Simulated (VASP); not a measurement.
# Li (Pm-3m) in VASP: single point with PBE

Aim: the single point of Li with PBE.

Everything below comes from runs of VASP 6.6.1. Logs are shortened: lines on timing, memory, paths and dates and some standing lists are left out, and cuts for length are marked.

## (1) The structure

The structure is cubic, space group Pm-3m (No. 221). The conventional cell has a = 2.734 Å, b = 2.734 Å, c = 2.734 Å, α = 90.00°, β = 90.00°, γ = 90.00°. Li (site symmetry m-3m) has 6 Li at 2.73 Å as nearest neighbours.

This isn't the form of Li at room conditions, which is bcc.

## (2) Single point, PBE

Input file INCAR:

```
SYSTEM = Li
  ALGO = Normal
  EDIFF = 1E-7
  ENCUT = 520
  GGA = PE
  ISIF = 2
  ISMEAR = -1
  LASPH = .True.
  LCHARG = .False.
  LREAL = .False.
  LWAVE = .False.
  NBANDS = 8
  NELM = 100
  PREC = Accurate
  SIGMA = 0.1
```

Input file KPOINTS:

```
k-points
0
Gamma
  6 6 6
  0 0 0
```

Input file POSCAR:

```
Li
1.0
    2.7340518798      0.0000000000      0.0000000000
    0.0000000000      2.7340518798      0.0000000000
    0.0000000000      0.0000000000      2.7340518798
Li
1
Direct
    0.0000000000      0.0000000000      0.0000000000
```

Potentials or basis: VASP PAW PBE potentials, release 64 (Li_sv).

Run with:

```
cat potpaw_PBE.64/Li_sv/POTCAR > POTCAR
mpirun -np 1 vasp_std > vasp.out
```

OUTCAR:

```text
SYSTEM = Li
   EDIFF = 1E-7
   ENCUT = 520
   GGA = PE
   ISIF = 2
   ISMEAR = -1
   LASPH = .True.
   LREAL = .False.
   NELM = 100
   PREC = Accurate

 ion  position               nearest neighbor table
   1  0.000  0.000  0.000-

  LATTYP: Found a simple cubic cell.
 ALAT       =     2.7340518798

  Lattice vectors:

 A1 = (   2.7340518798,   0.0000000000,   0.0000000000)
 A2 = (   0.0000000000,   2.7340518798,   0.0000000000)
 A3 = (   0.0000000000,   0.0000000000,   2.7340518798)

Analysis of symmetry for initial positions (statically):
=====================================================================
 Subroutine PRICEL returns:
 Original cell was already a primitive cell.

 Routine SETGRP: Setting up the symmetry group for a
 simple cubic supercell.

 Subroutine GETGRP returns: Found 48 space group operations
 (whereof 48 operations were pure point group operations)
 out of a pool of 48 trial point group operations.

The static configuration has the point symmetry O_h .

Analysis of symmetry for dynamics (positions and initial velocities):
=====================================================================
 Subroutine PRICEL returns:
 Original cell was already a primitive cell.

 Routine SETGRP: Setting up the symmetry group for a
 simple cubic supercell.

 Subroutine GETGRP returns: Found 48 space group operations
 (whereof 48 operations were pure point group operations)
 out of a pool of 48 trial point group operations.

The dynamic configuration has the point symmetry O_h .

 Subroutine INISYM returns: Found 48 space group operations
 (whereof 48 operations are pure point group operations),
 and found     1 'primitive' translations

----------------------------------------------------------------------------------------

                                     Primitive cell

  volume of cell :      20.4371

  direct lattice vectors                    reciprocal lattice vectors
     2.734051880  0.000000000  0.000000000     0.365757507  0.000000000  0.000000000
     0.000000000  2.734051880  0.000000000     0.000000000  0.365757507  0.000000000
     0.000000000  0.000000000  2.734051880     0.000000000  0.000000000  0.365757507

  length of vectors
     2.734051880  2.734051880  2.734051880     0.365757507  0.365757507  0.365757507
[... 72 lines left out ...]
   ENCUT  =  520.0 eV  38.22 Ry    6.18 a.u.   5.08  5.08  5.08*2*pi/ulx,y,z
   NELM   =    100;   NELMIN=  2; NELMDL= -5     # of ELM steps
   EDIFF  = 0.1E-06   stopping-criterion for ELM
   LREAL  =      F    real-space projection
   EDIFFG = 0.1E-05   stopping-criterion for IOM
   NSW    =      0    number of steps for IOM
   IBRION =     -1    ionic relax: 0-MD 1-quasi-New 2-CG
   NFREE  =      0    steps in history (QN), initial steepest desc. (CG)
   ISIF   =      2    stress and relaxation
   ISYM   =      2    0-nonsym 1-usesym 2-fastsym
   POTIM  = 0.5000    time-step for ionic-motion
   TEBEG  =    0.0;   TEEND  =   0.0 temperature during run
   PSTRESS=    0.0 pullay stress
   NELECT =       3.0000    total number of electrons
   NUPDOWN=      -1.0000    fix difference up-down
   EMIN   =  10.00;   EMAX   =-10.00  energy-range for DOS
   EFERMI =   0.00;   METHOD = LEGACY
   ISMEAR =    -1;   SIGMA  =   0.10  broadening in eV -4-tet -1-fermi 0-gaus
   EFERMI_NEDOS =   21; number of points for ismear=-14 and -15
   IALGO  =     38    algorithm
   IMIX   =      4    mixing-type and parameters
     AMIX     =   0.40;   BMIX     =  1.00
     AMIX_MAG =   1.60;   BMIX_MAG =  1.00
  volume/ion in A,a.u.               =      20.44       137.92
  Fermi-wavevector in a.u.,A,eV,Ry     =   0.863592  1.631952 10.147099  0.745791
  Thomas-Fermi vector in A             =   1.981564
   LORBIT       =      0    0 simple, 1 ext, 2 COOP (PROOUT), +10 PAW based schemes
   GGA     = PE    functional components
   LHFCALC =     F    Hartree Fock is set to
   AEXX    =    0.0000 exact exchange contribution
   IVDW    =     0    specifies the selected vdW correction
   LEPSILON=     F    determine dielectric tensor
   LRPA    =     F    only Hartree local field effects (RPA)
 non-spin polarized calculation
  energy-cutoff  :      520.00
  volume of cell :       20.44
 maximum number of plane-waves:       560
   NGX = 11   NGY = 11   NGZ = 11

 number of electron       3.0000010 magnetization

 Free energy of the ion-electron system (eV)
  ---------------------------------------------------
  ext. energy  EPLUGINS =         0.00000000
  ---------------------------------------------------
  free energy    TOTEN  =        -1.78437443 eV

  energy without entropy =       -1.76982528  energy(sigma->0) =       -1.77709986

 E-fermi :   0.6592     XC(G=0):  -7.0217

 val. band max:        0.4534045894   @ k =   0.3333   0.3333   0.0000
 cond. band min:       0.9265606753   @ k =   0.3333   0.3333   0.1667
 fundamental gap:      0.4731560859
 Fermi energy:         0.6591509647

 k-point     1 :       0.0000    0.0000    0.0000
  band No.  band energies     occupation
      1     -46.2278      2.00000
      2      -2.9128      2.00000
      3      12.5048      0.00000
      4      12.5048      0.00000
      5      12.5048      0.00000
      6      14.8875      0.00000
      7      14.8875      0.00000
      8      21.0359      0.00000
[... 199 lines left out ...]
 k-point    20 :       0.5000    0.5000    0.5000
  band No.  band energies     occupation
      1     -46.1687      2.00000
      2       7.2374      0.00000
      3       7.2374      0.00000
      4       7.2374      0.00000
      5      10.6785      0.00000
      6      10.6785      0.00000
      7      10.6785      0.00000
      8      11.9491      0.00000

------------------------ aborting loop because EDIFF is reached ----------------------------------------

  FORCE on cell =-STRESS in cart. coord.  units (eV):
  Direction    XX          YY          ZZ          XY          YZ          ZX
  --------------------------------------------------------------------------------------
  -------------------------------------------------------------------------------------
  Total       -0.0161516     -0.0161516     -0.0161516     -0.0000000     -0.0000000     -0.0000000
  in kB       -1.2662127     -1.2662127     -1.2662127     -0.0000000     -0.0000000     -0.0000000
  external PRESSURE =      -1.2662127 kB  Pullay stress =       0.0000000 kB

 VOLUME and BASIS-vectors are now :
 -----------------------------------------------------------------------------
  energy-cutoff  :      520.00
  volume of cell :       20.44
      direct lattice vectors                 reciprocal lattice vectors
     2.734051880  0.000000000  0.000000000     0.365757507  0.000000000  0.000000000
     0.000000000  2.734051880  0.000000000     0.000000000  0.365757507  0.000000000
     0.000000000  0.000000000  2.734051880     0.000000000  0.000000000  0.365757507

 POSITION                                       TOTAL-FORCE (eV/Angst)
 -----------------------------------------------------------------------------------
      0.00000      0.00000      0.00000         0.000000      0.000000      0.000000
 -----------------------------------------------------------------------------------
    total drift:                               -0.000000      0.000000     -0.000000

  FREE ENERGIE OF THE ION-ELECTRON SYSTEM (eV)
  ---------------------------------------------------
  free  energy   TOTEN  =        -1.7843744277 eV

  energy  without entropy=       -1.7698252846  energy(sigma->0) =       -1.77709986
```

It took 5 s on 1 thread of AMD EPYC 7R13, shared host; peak memory 0.08 GiB.

What came out:

| Quantity | Value |
| --- | --- |
| Free energy | -1.7844 eV |
| Band gap on the k mesh | none (metal or under the smearing width) |

Levels at points of the mesh, in eV from the Fermi level:
```csv
k point,band 1,band 2,band 3,band 4,band 5
"(0.00, 0.00, 0.00)",-46.89,-3.57,11.85,11.85,11.85
"(0.50, 0.00, 0.00)",-46.87,-0.79,1.93,14.76,14.76
"(0.50, 0.50, 0.00)",-46.85,3.07,3.07,5.60,8.23
"(0.50, 0.50, 0.50)",-46.83,6.58,6.58,6.58,10.02
```

Caveat: the k mesh is coarse (spacing up to 0.38 Å⁻¹), so the values aren't converged; the cutoff is under 1.25 times the usual one of these potentials, so pressure, stress and relaxed cells hold a basis-set (Pulay) error.
